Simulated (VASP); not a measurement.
# ZrC(111), strained in VASP, part 2 of 3

Wanted: how ZrC(111), strained relaxes, and what it costs to take an electron out.

VASP 6.6.1; PBEsol; plane waves and PAW (Zr_sv, C).

So far. Step 2 (Surface relaxation): The run ended after 10 ionic steps, 0.555 eV below its first step, once the forces on the free atoms met EDIFFG = -0.03.

## (3) Potential and states of the slab

A static run writes the electrostatic potential without exchange and correlation (LVHAR), which is flat in the vacuum and gives the level to count from. The dipole correction cancels the field that unlike faces would set up across the vacuum.

Contents of INCAR:

```
SYSTEM = Zr4C3
PREC = Normal
ENCUT = 400
EDIFF = 1E-06
NELM = 120
ISMEAR = -1
SIGMA = 0.1
LREAL = .FALSE.
ALGO = Fast
GGA = PS
NBANDS = 48
LASPH = .TRUE.
LORBIT = 11
LWAVE = .FALSE.
LCHARG = .TRUE.
IDIPOL = 3
LDIPOL = .TRUE.
DIPOL = 0.5 0.5 0.5
LVHAR = .TRUE.
LVACPOTAV = .TRUE.
LELF = .TRUE.
NEDOS = 1500
```

Contents of POSCAR:

```
Zr4C3
1.0
    3.2668333300      0.0000000000      0.0000000000
   -1.6334166600      2.8291606500      0.0000000000
    0.0000000000      0.0000000000     26.2532156102
Zr C
4 3
Direct
    0.6666666700      0.3333333300      0.3506395498
    0.3333333300      0.6666666700      0.4502744587
    0.0000000000      0.0000000000      0.5497255413
    0.6666666700      0.3333333300      0.6493604502
    0.0000000000      0.0000000000      0.3936362396
    0.6666666700      0.3333333300      0.5000000000
    0.3333333300      0.6666666700      0.6063637604
```

Contents of KPOINTS:

```
Automatic mesh
0
Gamma
12 12 1
0 0 0
```

PAW data sets: Zr_sv and C (PBE family, release 64).

The run is started by

```console
$ mpirun -np 2 vasp_std
```

Log:

```text
[banner, memory and clock lines left out]
running    2 mpi-ranks, on    1 nodes
 distrk:  each k-point on    2 cores,    1 groups
 distr:  one band on    1 cores,    2 groups

 POSCAR found type information on POSCAR ZrC
 POSCAR found :  2 types and       7 ions
 [... a notice as in an earlier step ...]

 LDA part: xc-table for (Slater+PW92), standard interpolation
 POSCAR, INCAR and KPOINTS ok, starting setup
 FFT: planning ... GRIDC
 FFT: planning ... GRID_SOFT
 FFT: planning ... GRID
 WAVECAR not read
 entering main loop
       N       E                     dE             d eps       ncg     rms          rms(c)
DAV:   1     0.471510013501E+03    0.47151E+03   -0.27442E+04  2136   0.929E+02
DAV:   2    -0.344179791076E+02   -0.50593E+03   -0.48613E+03  2240   0.313E+02
DAV:   3    -0.805261042919E+02   -0.46108E+02   -0.45424E+02  2792   0.701E+01
DAV:   4    -0.851059021691E+02   -0.45798E+01   -0.45601E+01  3032   0.216E+01
DAV:   5    -0.853644883834E+02   -0.25859E+00   -0.25855E+00  2672   0.422E+00    0.441E+01
RMM:   6    -0.749117370122E+02    0.10453E+02   -0.42799E+01  2392   0.177E+01    0.165E+01
RMM:   7    -0.806730395742E+02   -0.57613E+01   -0.12510E+01  2335   0.106E+01    0.148E+01
RMM:   8    -0.693286256404E+02    0.11344E+02   -0.26534E+00  2385   0.581E+00    0.732E+00
RMM:   9    -0.691700235308E+02    0.15860E+00   -0.20157E+00  2930   0.386E+00    0.191E+00
RMM:  10    -0.691842958820E+02   -0.14272E-01   -0.45192E-01  3224   0.197E+00    0.109E+00
RMM:  11    -0.691970072776E+02   -0.12711E-01   -0.15485E-01  3211   0.127E+00    0.330E-01
RMM:  12    -0.692034432411E+02   -0.64360E-02   -0.79299E-02  3340   0.755E-01    0.329E-01
RMM:  13    -0.692063990549E+02   -0.29558E-02   -0.29256E-02  3400   0.498E-01    0.138E-01
RMM:  14    -0.692081791937E+02   -0.17801E-02   -0.15240E-02  3445   0.324E-01    0.852E-02
RMM:  15    -0.692088410069E+02   -0.66181E-03   -0.56103E-03  3487   0.201E-01    0.664E-02
RMM:  16    -0.692092079955E+02   -0.36699E-03   -0.27932E-03  3496   0.145E-01    0.420E-02
RMM:  17    -0.692094245377E+02   -0.21654E-03   -0.13161E-03  3481   0.105E-01    0.876E-03
RMM:  18    -0.692095422934E+02   -0.11776E-03   -0.78653E-04  3408   0.737E-02    0.111E-02
RMM:  19    -0.692096262246E+02   -0.83931E-04   -0.40867E-04  3332   0.553E-02    0.789E-03
WARNING in EDDRMM: call to ZHEGV failed, returncode =   6  3      9
RMM:  20    -0.692096651072E+02   -0.38883E-04   -0.25561E-04  3196   0.419E-02    0.625E-03
WARNING in EDDRMM: call to ZHEGV failed, returncode =   8  4      8
RMM:  21    -0.692096907549E+02   -0.25648E-04   -0.14957E-04  3125   0.322E-02    0.443E-03
WARNING in EDDRMM: call to ZHEGV failed, returncode =   8  4     19
RMM:  22    -0.692097024998E+02   -0.11745E-04   -0.10466E-04  2983   0.251E-02    0.462E-03
RMM:  23    -0.692097074964E+02   -0.49967E-05   -0.50341E-05  2808   0.199E-02    0.567E-03
RMM:  24    -0.692097110084E+02   -0.35120E-05   -0.38486E-05  2603   0.163E-02    0.624E-03
RMM:  25    -0.692097111496E+02   -0.14113E-06   -0.71208E-06  2495   0.140E-02
|                                                                             |
|           W    W    AA    RRRRR   N    N  II  N    N   GGGG   !!!           |
|           W    W   A  A   R    R  NN   N  II  NN   N  G    G  !!!           |
|           W    W  A    A  R    R  N N  N  II  N N  N  G       !!!           |
|           W WW W  AAAAAA  RRRRR   N  N N  II  N  N N  G  GGG   !            |
|           WW  WW  A    A  R   R   N   NN  II  N   NN  G    G                |
|           W    W  A    A  R    R  N    N  II  N    N   GGGG   !!!           |
|                                                                             |
|     Did not find any points to average over, which means that no vacuum     |
|     field-free region was found. Please increase the size of  your cell     |
|     in the dimension of the dipole correction to obtain accurate            |
|     workfunction values.                                                    |
|                                                                             |

   1 F= -.69209711E+02 E0= -.69129102E+02  d E =-.161218E+00
```

It took 58 s on 2 MPI ranks of Intel Xeon Platinum 8488C (Sapphire Rapids), shared host; peak memory 0.37 GiB.

OUTCAR, selected parts (step 3):

```text
 Found     19 irreducible k-points:

   k-points           NKPTS =     19   k-points in BZ     NKDIM =     19   number of bands    NBANDS=     48

   NELECT =      60.0000    total number of electrons

 dipolmoment           0.000000      0.000000     -0.000000 electrons x Angstroem

 E-fermi :   1.5193

 k-point     1 :       0.0000    0.0000    0.0000
  band No.  band energies     occupation
    ...
     26      -0.8505      2.00000
     27       0.0783      2.00000
     28       0.0785      2.00000
     29       0.9120      1.99540
     30       1.0170      1.98693
     31       2.1363      0.00418
     32       2.3429      0.00053
     33       2.3430      0.00053
     34       3.2659      0.00000
     35       3.2659      0.00000
    ...

 k-point     2 :       0.0833   -0.0000    0.0000
  band No.  band energies     occupation
    ...
     26      -0.7008      2.00000
     27      -0.2968      2.00000
     28       0.0467      2.00000
     29       0.9767      1.99124
     30       1.0828      1.97490
     31       2.0038      0.01562
     32       2.2525      0.00131
     33       2.4756      0.00014
     34       2.9738      0.00000
     35       3.1848      0.00000
    ...

  Total        3.0859177      3.0859177     -0.5412200      0.0000000      0.0000000      0.0000000
  in kB       20.3764176     20.3764176     -3.5736937      0.0000000      0.0000000      0.0000000
  external PRESSURE =      12.3930472 kB  Pullay stress =       0.0000000 kB

 POSITION                                       TOTAL-FORCE (eV/Angst)
 -----------------------------------------------------------------------------------
      1.63342      0.94305      9.20542        -0.000000     -0.000000     -0.000812
     -0.00000      1.88611     11.82115        -0.000000      0.000000      0.004455
      0.00000      0.00000     14.43206         0.000000     -0.000000     -0.004455
      1.63342      0.94305     17.04780        -0.000000      0.000000      0.000812
      0.00000      0.00000     10.33422         0.000000     -0.000000      0.008572
      1.63342      0.94305     13.12661         0.000000      0.000000     -0.000000
     -0.00000      1.88611     15.91900        -0.000000      0.000000     -0.008572
 -----------------------------------------------------------------------------------
    total drift:                               -0.000029      0.000017     -0.000005

  FREE ENERGIE OF THE ION-ELECTRON SYSTEM (eV)
  ---------------------------------------------------
  free  energy   TOTEN  =       -69.2097111496 eV

  energy  without entropy=      -69.0484935331  energy(sigma->0) =      -69.12910234

 vacuum level on the upper side and lower side of the slab         5.981         5.981

 total charge
# of ion       s       p       d       tot
------------------------------------------
    1        2.212   5.991   1.759   9.962
    2        2.181   6.045   1.703   9.929
    3        2.181   6.045   1.703   9.929
    4        2.212   5.991   1.759   9.962
    5        0.889   1.504   0.000   2.394
    6        0.887   1.507   0.000   2.394
    7        0.889   1.504   0.000   2.394
--------------------------------------------------
tot         11.450  28.589   6.925  46.965

[... 7 parts as in an earlier step ...]

[... 6 further parts left out ...]
```

Numbers from this step:

| Property | Result |
| --- | --- |
| electronic cycles | 25 |
| free energy (TOTEN) | -69.2097 eV |
| energy at zero smearing | -69.1291 eV |
| Fermi energy | 1.519 eV |
| DOS at the Fermi level | 4.908 states/eV/cell |
| dipole moment | 0, 0, 0 e·Å |
| vacuum levels | 5.995, 5.995 eV |
| work functions of the upper and lower face | 4.475, 4.475 eV |

The density of states has structure finer than the step of the table below, so its rows give means over 1 eV, whole bins alone (the curve runs from -12.0 to 7.92 eV). Peaks (eV: height): total -2.8: 11.1, -0.2: 5.17, 2.7: 5.89, 4.2: 7.91; Zr s -10.1: 0.180, -4.2: 0.349, -3.4: 0.234, 6.5: 0.212; Zr p -9.8: 0.239, -4.2: 0.119, -2.7: 0.474, 0.2: 0.180; Zr d -2.9: 3.19, 2.7: 3.33, 4.2: 5.14, 5.8: 2.42; C s -9.9: 2.19.

Means over bins of 0.084 eV. Table of density of states by energy, zero at the Fermi level; means over each step; values in states/eV/cell:

```csv
energy (eV),total,Zr s,Zr p,Zr d,C s,C p
-11,0.519,0.0546,0.0175,0.0129,0.196,8.9e-4
-10,4.02,0.135,0.184,0.394,1.70,0.00584
-9,1.44,0.0324,0.0904,0.113,0.632,0.00374
-8,0.00185,5.9e-6,1.0e-4,8.6e-5,8.2e-4,0
-7,0,0,0,0,0,0
-6,0.0830,0.0102,5.7e-4,0.0153,1.5e-4,0.0148
-5,1.67,0.165,0.0290,0.337,0.0104,0.327
-4,3.36,0.241,0.0894,0.726,0.0274,0.721
-3,9.18,0.135,0.347,2.60,0.0217,2.29
-2,3.57,0.0176,0.125,1.13,0.0117,0.817
-1,1.77,0.0179,0.0349,0.699,0.00557,0.224
0,4.77,0.0562,0.158,1.90,0.00988,0.161
1,2.84,0.00974,0.0495,1.42,0.00376,0.206
2,4.10,0.0207,0.0557,2.20,0.0120,0.295
3,4.67,0.0374,0.0453,2.81,0.0209,0.320
4,6.36,0.0512,0.0417,4.18,0.0374,0.454
5,6.25,0.0973,0.0342,3.94,0.0466,0.516
6,3.66,0.120,0.0424,1.97,0.0794,0.265
7,3.09,0.125,0.0670,1.50,0.155,0.281
```

The planar average of the electrostatic potential oscillates, so the rows of the table below give means over windows of 1 Å about each position, cut where the curve ends. Its maxima inside the range that stand out by 2 % of the span (Å: eV): 10.9: -4.49, 13.1: -5.93, 15.4: -4.49. Its minima: 9.2: -17.7, 11.8: -17.4, 14.5: -17.4, 17.0: -17.7.

Zero at the Fermi level. The planar average of the electrostatic potential by height; means over each step:

```csv
height (Å),planar average of the electrostatic potential (eV)
0,4.48
1,4.48
2,4.48
3,4.48
4,4.47
5,4.47
6,4.38
7,3.70
8,-0.757
9,-15.0
10,-10.1
11,-7.72
12,-14.8
13,-6.57
14,-12.6
15,-10.4
16,-7.92
17,-15.9
18,-4.00
19,3.20
20,4.31
21,4.46
22,4.47
23,4.48
24,4.48
25,4.48
26,4.48
```

Density of states in the PAW spheres, an atom over height of the layer and energy from the Fermi level.

Ten even steps from '_' (0.00 states/eV) to '@' (0.97 states/eV), each cell a mean:
```
@@__::__::__@@
@@__::__::__@@
**__::__::__**
::__..__..__::
..__......__..
..__..::..__..
....------....
====##%%##====
%%@@@@@@@@@@%%
##%%%%++%%%%##
--==--..--==--
::::......::::
----::..::----
....::..::....
____......____
______________
______________
______________
______________
______________
______________
______________
```
Columns: height of the layer (Å) from 9.2 to 17 (not evenly spaced); rows upwards: energy from the Fermi level (eV) from -7.9 to 0.5.

ELF in the ca plane at fractional y = 0.333, with atoms of Zr and C within 0.2 Å of it. It is the smooth field of the valence electrons, not physical close to the nuclei.

Values, 5 rows by 16 columns, each cell a mean:
```
0.00 0.00 0.00 0.01 0.13 0.20 0.18 0.64 0.34 0.25 0.34 0.72 0.44 0.21 0.29 0.64
0.00 0.00 0.00 0.03 0.14 0.14 0.28 0.78 0.48 0.25 0.58 0.39 0.64 0.28 0.36 0.79
0.00 0.00 0.00 0.02 0.14 0.19 0.18 0.64 0.34 0.25 0.36 0.70 0.45 0.22 0.31 0.64
0.00 0.00 0.00 0.01 0.23 0.40 0.28 0.21 0.53 0.32 0.24 0.32 0.23 0.26 0.57 0.25
0.00 0.00 0.00 0.02 0.14 0.45 0.29 0.21 0.54 0.32 0.23 0.29 0.24 0.27 0.58 0.23
```
Columns run along c (16.0 Å, from fractional 0.07 to 0.68 of the cell), rows up along a (3.3 Å). Atoms in or near the plane, at fractional coordinates: Zr at (0.35, 0.67), Zr at (0.65, 0.67), C at (0.50, 0.67).

Electrostatic potential energy in the ca plane at fractional y = 0.333, with atoms of Zr and C within 0.2 Å of it. With pseudopotentials it is smooth inside the atoms' cores, unlike the true potential.

Ten even steps from '0' (-58 eV) to '9' (6 eV), each cell a mean:
```
99999999999999999985335899988888888889987434
99999999999999999861001589999853379999983000
99999999999999999850000489999835369999972000
99999999999999999862002689999863479999984100
99999999999999999986446899988888888889987545
99999999999999999998888999876789987678999888
99999999999999999999999998865789986578899999
99999999999999999998888999877899987778999888
```
Columns run along c (16.0 Å, from fractional 0.07 to 0.68 of the cell; values clipped at the 3rd and 97th percentile), rows up along a (3.3 Å). Atoms in or near the plane, at fractional coordinates: Zr at (0.35, 0.67), Zr at (0.65, 0.67), C at (0.50, 0.67).

Valence density in the ca plane at fractional y = 0.333, with atoms of Zr and C within 0.2 Å of it. It is the smooth field of the valence electrons, not physical close to the nuclei.

Ten steps, logarithmic in the rise over the least value, from '0' (0.0 e/Å³) to '9' (5.6 e/Å³), each cell a mean:
```
00000000000000001135776433333455544333345676
00000000000000001248998532223567754322346898
00000000000000001258998632223567764322247999
00000000000000001247997532233567654322346898
00000000000000001135665433333455544333345666
00000000000000001122344444445433344444444433
00000000000000001112334444455433345554444332
00000000000000001123344444444434344444444443
```
Columns run along c (16.0 Å, from fractional 0.07 to 0.68 of the cell), rows up along a (3.3 Å). Atoms in or near the plane, at fractional coordinates: Zr at (0.35, 0.67), Zr at (0.65, 0.67), C at (0.50, 0.67).

The map of layer states is cut here 0.5 eV above the Fermi level, so it leaves out the states above that.

The vacuum level lies 4.48 eV above the Fermi level at the upper face; both faces agree, as the slab has next to no dipole.

The program found no field-free point at its default tolerance, and its printed vacuum level lies off the flat part of the planar average, by -0.01 eV at the upper face; the levels here are read from the flat part.

On this mesh the fine structure of the density of states is sampling noise, and high empty states may be cut by the number of bands.

[end of part 2 of 3]

[Lines on the potential files, build, host, timing and source positions are cut from VASP's logs without a mark.]

[Logs are printed without paths, hosts, clocks, repeated set-up lines and the standing remarks that a program may print on its own settings, such as how far it seeks lower states.]

[Hosts, paths, dates, database ids (printed as entryN), source tags and the programs' standing remarks are cut or masked in the printed files.]

[Runs that stopped without an error message from VASP are left out.]

[In band tables of VASP the shares of atoms and orbitals are scaled to a sum of 1 inside the atoms' spheres.]
